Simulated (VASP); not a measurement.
A convergence study with VASP on KTaO$_{3}$ (cubic perovskite): one setting is varied, all else stays as given below, so the limit is that of these other settings. ε∞ is the independent-particle value.

```
CELL_PARAMETERS angstrom
      3.99000     0.00000     0.00000
      0.00000     3.99000     0.00000
      0.00000     0.00000     3.99000
ATOMIC_POSITIONS crystal
  K  0.00000 0.00000 0.00000
  Ta 0.50000 0.50000 0.50000
  O  0.50000 0.00000 0.50000
  O  0.00000 0.50000 0.50000
  O  0.50000 0.50000 0.00000
```

These are LDA (Ceperley-Alder, Perdew-Zunger), VASP's LDA PAW potentials (set 64) (plane waves; VASP) values and carry that method's errors. The tightest run used: 700 eV cut-off, 4×4×4 Γ-centred mesh, Gaussian smearing of 0.050 eV, potentials K_sv Ta_pv O.

```tsv
setting	mean ε∞	bands
NBANDS = 20	2.96	20
NBANDS = 21	3.60	21
NBANDS = 23	4.90	23
NBANDS = 27	5.67	27
```

Problem. These are the cheaper rows. Estimate the results at NBANDS = 147, and how far the last row shown lies from them.

Solution. 
```
quantity  tightest run  last row shown is off by
--------  ------------  ------------------------
mean ε∞           6.38                     -0.71
```

The compound is KTaO3 in the cubic perovskite structure. The cell was not relaxed at this level.
